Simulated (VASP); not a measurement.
Computed with RPBE GGA, VASP's PBE PAW potentials (set 64) (plane waves; VASP). For the first row: Settings: 520 eV cut-off, 11×11×11 Γ-centred mesh, first-order Methfessel-Paxton smearing of 0.10 eV, potentials Zn Au.

| system | energy (eV/atom) |
|---|---|
| AuZn (CsCl type) | -1.8978 |
| Zn atom | -0.0114 |
| Au atom | -0.1911 |

Atoms are spin-polarised in a large box without symmetry, with the spin fixed by Hund's rule, and may not be in the lowest state of each functional; no zero-point energy is added.  Spin-orbit coupling is left out, which shifts such energies by up to tenths of an eV for the heavy elements here.

Problem. What is the cohesive energy per atom of AuZn?

Solution. The references average (1×(-0.0114) + 1×(-0.1911))/2 = -0.1012 eV, so the cohesive energy is -0.1012 − (-1.8978) = 1.797 eV/atom.
